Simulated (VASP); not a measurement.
Level of theory: PBEsol GGA, VASP's PBE PAW potentials (set 64) (plane waves; VASP 6.6.1).

VASP ran on this input.

File POSCAR:
```
TaGe2
1
   -1.6781060766     1.6781060766     4.2256360651
    1.6781060766    -1.6781060766     4.2256360651
    1.6781060766     1.6781060766    -4.2256360651
Ta Ge
1 2
Direct
  0.0000000000   0.0000000000   1.0000000000
  0.3357131726   0.3357131726   1.0000000000
  0.6642868274   0.6642868274   0.0000000000
```

File KPOINTS:
```
k-points along high-symmetry lines
10
Line-mode
Reciprocal
  0.000000   0.000000   0.000000 ! GAMMA
  0.000000   0.000000   0.500000 ! X

  0.000000   0.000000   0.500000 ! X
  0.250000   0.250000   0.250000 ! P

  0.250000   0.250000   0.250000 ! P
  0.000000   0.500000   0.000000 ! N

  0.000000   0.500000   0.000000 ! N
  0.000000   0.000000   0.000000 ! GAMMA

  0.000000   0.000000   0.000000 ! GAMMA
  0.500000   0.500000  -0.500000 ! M

  0.500000   0.500000  -0.500000 ! M
  0.291733   0.708267  -0.291733 ! S

 -0.291733   0.291733   0.291733 ! S_0
  0.000000   0.000000   0.000000 ! GAMMA

  0.000000   0.000000   0.500000 ! X
 -0.083466   0.083466   0.500000 ! R

  0.500000   0.500000  -0.083466 ! G
  0.500000   0.500000  -0.500000 ! M
```

INCAR:
```
# general
SYSTEM  = TaGe2
PREC    = Accurate
ENCUT   = 400   # plane-wave cut-off (eV)
LREAL   = F
LASPH   = T   # aspherical one-centre terms
ICHARG  = 11

# electronic loop
EDIFF   = 1E-7
NELM    = 100
ALGO    = Normal   # blocked Davidson
LMAXMIX = 6

# smearing
ISMEAR  = 0   # Gaussian
SIGMA   = 0.05   # width (eV)

# functional
GGA     = PS

# output
LWAVE   = F
LCHARG  = F
LORBIT  = 11   # lm-projected
```

POTCAR, in this order: Ta_pv Ge_d (PBE.64 set). Program: vasp_std. Read from the step before: CHGCAR.

The resulting files:

OSZICAR:
```
       N       E                     dE             d eps       ncg     rms          rms(c)
DAV:   1     0.269749589351E+03    0.26975E+03   -0.17913E+04  4851   0.383E+03
DAV:   2     0.108351219629E+02   -0.25891E+03   -0.25543E+03  4182   0.629E+02
DAV:   3    -0.217459966158E+02   -0.32581E+02   -0.32247E+02  5036   0.163E+02
DAV:   4    -0.226604182800E+02   -0.91442E+00   -0.91200E+00  4693   0.303E+01
DAV:   5    -0.226779494375E+02   -0.17531E-01   -0.17526E-01  5186   0.436E+00
DAV:   6    -0.226784189355E+02   -0.46950E-03   -0.46942E-03  4823   0.610E-01
DAV:   7    -0.226784401925E+02   -0.21257E-04   -0.21256E-04  5597   0.122E-01
DAV:   8    -0.226784409852E+02   -0.79274E-06   -0.79283E-06  4882   0.206E-02
DAV:   9    -0.226784410266E+02   -0.41402E-07   -0.41623E-07  4511   0.460E-03
   1 F= -.22678441E+02 E0= -.22677792E+02  d E =-.129830E-02
```

**OUTCAR**
```
 val. band max:        7.9667399367   @ k =   0.2222   0.2778   0.2222

 cond. band min:       8.0172983015   @ k =   0.5000   0.5000  -0.4074



 k-point     1 :       0.0000    0.0000    0.0000
  band No.  band energies     occupation
      1     -26.5832      2.00000
      2     -26.4200      2.00000
      3     -26.4200      2.00000
      4     -16.4616      2.00000
      5     -16.4550      2.00000
      6     -16.4182      2.00000
      7     -16.4182      2.00000
      8     -16.4177      2.00000
      9     -16.3913      2.00000
     10     -16.3708      2.00000
     11     -16.3677      2.00000
     12     -16.3677      2.00000
     13     -16.3361      2.00000
     14      -5.5023      2.00000
     15       2.1955      2.00000
     16       2.9780      2.00000
     17       5.9988      2.00000
     18       6.1050      2.00000
     19       6.1050      2.00000
     20       9.9248      0.00000
     21      10.4525      0.00000
     22      11.6246      0.00000
     23      11.6246      0.00000

 k-point     2 :       0.0000    0.0000    0.0556
  band No.  band energies     occupation
      1     -26.5820      2.00000
      2     -26.4257      2.00000
      3     -26.4251      2.00000
      4     -16.4622      2.00000
      5     -16.4531      2.00000
      6     -16.4199      2.00000
      7     -16.4191      2.00000
      8     -16.4178      2.00000
      9     -16.3890      2.00000
     10     -16.3747      2.00000
     11     -16.3691      2.00000
     12     -16.3634      2.00000
     13     -16.3354      2.00000
     14      -5.4102      2.00000
     15       2.2855      2.00000
     16       2.8487      2.00000
     17       5.8883      2.00000
     18       6.0080      2.00000
     19       6.2696      2.00000
     20       9.3136      0.00000
     21      10.3064      0.00000
     22      11.6925      0.00000
     23      11.7000      0.00000

 k-point     3 :       0.0000    0.0000    0.1111
  band No.  band energies     occupation
...
```

The density is held fixed in this step, so its total energy and stress have no physical meaning. Unless said otherwise, spin-orbit coupling is left out, though it shifts the bands of the heavy elements here.

The structure was generated: TaGe2 was put into the MoSi2 type (I4/mmm), which need not be its known phase. It was relaxed first. The electron count is odd and the run is not spin-polarised, which forces a metal.
